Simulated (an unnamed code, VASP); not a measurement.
# Sc2CO2 in VASP and in the unnamed code

```xyz
5
Lattice="3.4178 0.0000 0.0000 -1.7089 2.9019 0.0000 0.0000 0.0000 34.0000" Properties=species:S:1:pos:R:3 pbc="T T T"
Sc    0.0000    1.9346   18.3083
Sc    1.7089    0.9673   15.6917
C     0.0000    0.0000   17.0000
O     0.0000    0.0000   19.0424
O     0.0000    0.0000   14.9576
```

Change from the starting cell: strain along x +0.020, atoms relaxed.

Alike in both runs: task relaxation of the atoms; functional PBE; dispersion D3(BJ); k mesh 9 × 9 × 1; occupations gaussian, width 0.02 eV; no spin polarisation.

|  | VASP | unnamed code |
| --- | --- | --- |
| version | VASP 6.6.1 | unnamed code |
| potentials or method | VASP PAW PBE potentials, release 64 (Sc_sv, C, O) | scalar-relativistic, plane waves, PAW |
| plane-wave cutoff (eV) | 520 | 420 |
| valence electrons in the cell | 38 | 38 |

The unnamed code gave:

| Item | Value |
| --- | --- |
| gap on the k mesh at the Fermi level, each at its own relaxed structure (eV) | 2.05 |

What did VASP give for the same quantities?

gap on the k mesh at the Fermi level, each at its own relaxed structure (eV): 2.04.

The unnamed code warned: «stress_scf_threshold_loose».
